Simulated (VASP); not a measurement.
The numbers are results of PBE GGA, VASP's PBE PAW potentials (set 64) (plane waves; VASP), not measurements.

VASP input:

### POSCAR
```
Mg2Si
6.3595950
  0.0000000000   0.5000000021   0.5000000021
  0.5000000021   0.0000000000   0.5000000021
  0.5000000021   0.5000000021   0.0000000000
Mg Si
2 1
direct
  0.2500000000   0.2500000000   0.2500000000
  0.7500000000   0.7500000000   0.7500000000
  0.0000000000   0.0000000000   1.0000000000
```

**INCAR**
```
NELM = 100
EDIFF = 1E-6   # SCF stop (eV)
PREC = Accurate
LASPH = T
LWAVE = T
LREAL = F
SYSTEM = Mg2Si
SIGMA = 0.05
GGA = PE   # PBE
LCHARG = F
ISMEAR = 0
ENCUT = 520   # plane-wave cut-off (eV)
ALGO = Normal
```

**KPOINTS**
```
Automatic mesh
0
Gamma
4 4 4
0 0 0
```

POTCAR, in this order: Mg Si (PBE.64 set). Program: vasp_std.

Problem. What does the run give for the energy per atom (σ→0), band gap (on the k-mesh)?

Solution. 
```yaml
energy per atom (σ→0): -2.919 eV/atom
band gap (on the k-mesh): 0.18 eV
```

### OSZICAR
```
...
DAV:   7    -0.875538333635E+01    0.78026E-01   -0.45052E-01   144   0.303E+00    0.943E-01
DAV:   8    -0.875581137015E+01   -0.42803E-03   -0.12776E-02   144   0.830E-01    0.234E-01
DAV:   9    -0.875578915188E+01    0.22218E-04   -0.18704E-04   192   0.103E-01    0.181E-01
DAV:  10    -0.875590301265E+01   -0.11386E-03   -0.41140E-04   144   0.108E-01    0.873E-02
DAV:  11    -0.875589249711E+01    0.10516E-04   -0.16395E-05   152   0.228E-02    0.528E-02
DAV:  12    -0.875588827242E+01    0.42247E-05   -0.22913E-05   152   0.226E-02    0.533E-03
DAV:  13    -0.875588817739E+01    0.95030E-07   -0.60236E-07    80   0.553E-03
   1 F= -.87558882E+01 E0= -.87558269E+01  d E =-.122539E-03
```

The compound is Mg2Si in the antifluorite structure. It was relaxed first. The k-mesh is coarse (spacing up to 0.43 per Å, 2π included), so the numbers may not be converged in it.
